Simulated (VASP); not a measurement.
Here is the system:

```
CELL_PARAMETERS angstrom
      4.15680     0.00000     0.00000
      0.00000     4.15680     0.00000
      0.00000     0.00000     2.66554
ATOMIC_POSITIONS crystal
  Si 0.00000 0.00000 0.00000
  Si 0.50000 0.50000 0.50000
  O  0.30539 0.30539 0.00000
  O  0.80539 0.19461 0.50000
  O  0.19461 0.80539 0.50000
  O  0.69461 0.69461 0.00000
```

The numbers are results of LDA (Ceperley-Alder, Perdew-Zunger), VASP's LDA PAW potentials (set 64) (plane waves; VASP), not measurements. Run with 600 eV cut-off, 8×8×12 Γ-centred mesh, Gaussian smearing of 0.050 eV, potentials Si O.

Each row applies one change to this cell, which was relaxed at other settings and keeps the small stress of the first row; at a fixed cut-off the stress holds a Pulay part, so it need not integrate to ΔE exactly. Stress is in GPa, positive when the cell is compressed; gaps are those on the k-mesh, and 0.00 means metallic.

```
change                                            ΔE (meV/atom)     σxx     σyy     σzz  largest shear component, with its sign (GPa)  largest force (eV/Å)  gap (eV)
------------------------------------------------  -------------  ------  ------  ------  --------------------------------------------  --------------------  --------
none                                                        0.0   -0.43   -0.43   -0.11                                          0.00                 0.011      5.76
isotropic strain of +0.5 % with the ions relaxed            1.4   -4.57   -4.57   -5.62                                          0.00                 0.000      5.51
isotropic strain of -0.5 % with the ions relaxed              ?       ?       ?       ?                                             ?                     ?         ?
isotropic strain of +1.0 % with the ions relaxed            6.1   -8.42   -8.42  -10.82                                          0.00                 0.000      5.27
isotropic strain of -1.0 % with the ions relaxed            7.8    9.05    9.05   11.89                                          0.00                 0.000      6.29
isotropic strain of +1.5 % with the ions relaxed           13.8  -11.95  -11.95  -15.75                                          0.00                 0.000      5.03
isotropic strain of -1.5 % with the ions relaxed           17.3   14.34   14.34   18.41                                          0.00                 0.001      6.56
isotropic strain of +2.0 % with the ions relaxed           24.6  -15.19  -15.19  -20.40                                          0.00                 0.000      4.79
isotropic strain of -2.0 % with the ions relaxed           30.8   20.04   20.04   25.31                                          0.00                 0.000      6.65
isotropic strain of +2.5 % with the ions relaxed           38.1  -18.14  -18.14  -24.80                                          0.00                 0.000      4.57
isotropic strain of -2.5 % with the ions relaxed           48.5   26.17   26.17   32.60                                          0.00                 0.000      6.70
isotropic strain of +3.0 % with the ions relaxed              ?       ?       ?       ?                                             ?                     ?         ?
isotropic strain of -3.0 % with the ions relaxed           70.7   32.76   32.76   40.32                                          0.00                 0.000      6.75
```

Problem. Some entries are withheld; supply them.

Solution. 
- isotropic strain of +3.0 % with the ions relaxed, ΔE (meV/atom): 54.3
- isotropic strain of +3.0 % with the ions relaxed, σxx: -20.83
- isotropic strain of +3.0 % with the ions relaxed, σyy: -20.83
- isotropic strain of +3.0 % with the ions relaxed, σzz: -28.96
- isotropic strain of +3.0 % with the ions relaxed, largest shear component, with its sign (GPa): 0.00
- isotropic strain of +3.0 % with the ions relaxed, largest force (eV/Å): 0.000
- isotropic strain of +3.0 % with the ions relaxed, gap (eV): 4.34
- isotropic strain of -0.5 % with the ions relaxed, ΔE (meV/atom): 2.1
- isotropic strain of -0.5 % with the ions relaxed, σxx: 4.14
- isotropic strain of -0.5 % with the ions relaxed, σyy: 4.14
- isotropic strain of -0.5 % with the ions relaxed, σzz: 5.72
- isotropic strain of -0.5 % with the ions relaxed, largest shear component, with its sign (GPa): 0.00
- isotropic strain of -0.5 % with the ions relaxed, largest force (eV/Å): 0.000
- isotropic strain of -0.5 % with the ions relaxed, gap (eV): 6.02

Failed runs are left out, and for metals the shear rows, which the mesh's noise covers.

The compound is SiO2 in the rutile structure, stishovite, a high-pressure form.
